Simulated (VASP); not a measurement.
Computed with LDA (Ceperley-Alder, Perdew-Zunger), VASP's LDA PAW potentials (set 64) (plane waves; VASP).

Input for VASP

POSCAR:
```
Sb
1.0
  3.8651762534  -2.1504290574  -0.0277448413
  3.8651762534   2.1504290574  -0.0277448413
  2.6941434062   0.0000000000   3.5080325267
Sb
2
direct
  0.2360395215   0.2360395215   0.2360395215
  0.7639604785   0.7639604785   0.7639604785
```

**INCAR**
```
SYSTEM = Sb
PREC = Accurate
ENCUT = 400
EDIFF = 1E-7
NELM = 100
ALGO = Normal
LREAL = .FALSE.
LASPH = .TRUE.
ISMEAR = 0
SIGMA = 0.05
LMAXMIX = 4
LWAVE = .FALSE.
LCHARG = .FALSE.
LORBIT = 11
ICHARG = 11
```

**KPOINTS**
```
k-points along high-symmetry lines
12
Line-mode
Reciprocal
  0.000000   0.000000   0.000000 ! GAMMA
 -0.500000  -0.500000  -0.500000 ! T

 -0.500000  -0.500000  -0.500000 ! T
 -0.239794  -0.760206  -0.500000 ! H_2

  0.239793  -0.500000  -0.239793 ! H_0
 -0.000000  -0.500000  -0.000000 ! L

 -0.000000  -0.500000  -0.000000 ! L
  0.000000   0.000000   0.000000 ! GAMMA

  0.000000   0.000000   0.000000 ! GAMMA
  0.369897  -0.369897   0.000000 ! S_0

 -0.000000  -0.630103  -0.369897 ! S_2
  0.000000  -0.500000  -0.500000 ! F

  0.000000  -0.500000  -0.500000 ! F
  0.000000   0.000000   0.000000 ! GAMMA
```

POTCAR, in this order: Sb (LDA.64 set). Program: vasp_std. Read from the step before: CHGCAR.

The run wrote:

OSZICAR:
```
       N       E                     dE             d eps       ncg     rms          rms(c)
DAV:   1     0.370322826850E+02    0.37032E+02   -0.31770E+03  1512   0.707E+02
DAV:   2    -0.585660202414E+01   -0.42889E+02   -0.41762E+02  2235   0.115E+02
DAV:   3    -0.739762939036E+01   -0.15410E+01   -0.15024E+01  1919   0.271E+01
DAV:   4    -0.741118748890E+01   -0.13558E-01   -0.13555E-01  1964   0.277E+00
DAV:   5    -0.741127306859E+01   -0.85580E-04   -0.85575E-04  1787   0.223E-01
DAV:   6    -0.741127438935E+01   -0.13208E-05   -0.13216E-05  1919   0.244E-02
DAV:   7    -0.741127441743E+01   -0.28077E-07   -0.27111E-07  1904   0.289E-03
   1 F= -.74112744E+01 E0= -.74108864E+01  d E =-.776127E-03
```

**OUTCAR**
```
 val. band max:        7.2134385720   @ k =  -0.4763  -0.5237  -0.5000

 cond. band min:       7.2916129428   @ k =   0.0000  -0.5000   0.0000



 k-point     1 :       0.0000    0.0000    0.0000
  band No.  band energies     occupation
      1      -5.4055      2.00000
      2       2.7786      2.00000
      3       5.4876      2.00000
      4       5.6289      2.00000
      5       5.6289      2.00000
      6       9.8122      0.00000
      7      10.3040      0.00000
      8      10.3040      0.00000
      9      12.4158      0.00000

 k-point     2 :      -0.0455   -0.0455   -0.0455
  band No.  band energies     occupation
      1      -5.3850      2.00000
      2       2.6416      2.00000
      3       5.5842      2.00000
      4       5.6333      2.00000
      5       5.6333      2.00000
      6       9.7872      0.00000
      7      10.2211      0.00000
      8      10.2211      0.00000
      9      12.4395      0.00000

 k-point     3 :      -0.0909   -0.0909   -0.0909
  band No.  band energies     occupation
      1      -5.3236      2.00000
      2       2.2860      2.00000
      3       5.6467      2.00000
      4       5.6467      2.00000
      5       5.8174      2.00000
      6       9.7157      0.00000
      7       9.9945      0.00000
      8       9.9945      0.00000
      9      12.3310      0.00000

 k-point     4 :      -0.1364   -0.1364   -0.1364
  band No.  band energies     occupation
      1      -5.2220      2.00000
      2       1.8060      2.00000
      3       5.6707      2.00000
      4       5.6707      2.00000
      5       6.0922      2.00000
      6       9.6036      0.00000
      7       9.6737      0.00000
      8       9.6737      0.00000
      9      12.2018      0.00000

 k-point     5 :      -0.1818   -0.1818   -0.1818
  band No.  band energies     occupation
      1      -5.0811      2.00000
      2       1.2672      2.00000
      3       5.7071      2.00000
      4       5.7071      2.00000
...
```

The density is held fixed in this step, so its total energy and stress have no physical meaning. Unless said otherwise, spin-orbit coupling is left out, though it shifts the bands of the heavy elements here.

The crystal is Sb in the A7 structure. It was relaxed first. Antimony is a semimetal. The band edges in the log are taken only from the k-points on these lines, so the small separation between them doesn't show a band gap of the crystal.
